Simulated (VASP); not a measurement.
Collinear spin orders of CrO₂ (rutile), each at the geometry relaxed in the ferromagnetic state (one order's cell is shown).

Given:

```xyz
6
Lattice="4.4836 0.0000 0.0000 0.0000 4.4836 0.0000 0.0000 0.0000 2.9808" Properties=species:S:1:pos:R:3 pbc="T T T"
Cr     0.0000     0.0000     0.0000
Cr     2.2418     2.2418     1.4904
O      1.3529     1.3529     0.0000
O      3.5947     0.8889     1.4904
O      0.8889     3.5947     1.4904
O      3.1307     3.1307     0.0000
```
Starting moments (μB, in the order of the record's atoms Cr Cr O O O O): 2.5 2.5 0.0 0.0 0.0 0.0.

These are PBE GGA + U (Dudarev), VASP's PBE PAW potentials (set 64) (plane waves; VASP) values and carry that method's errors. Settings: 520 eV cut-off, 8×8×10 Γ-centred mesh, Gaussian smearing of 0.050 eV, potentials Cr_pv O, U − J: Cr 3.70 eV.

Question: Which of these orders lies lowest, and by how much: moments of sites 2 reversed; ferromagnetic?

Answer: The order «ferromagnetic» lies lowest, by 61.2 meV/atom.
```tsv
order	energy over the lowest (meV/atom)	largest site moment (μB)
moments of sites 2 reversed	61.2	2.09
ferromagnetic	0.0	2.45
```

The compound is CrO2 in the rutile structure. It was relaxed first, which changed the volume by +5 %.
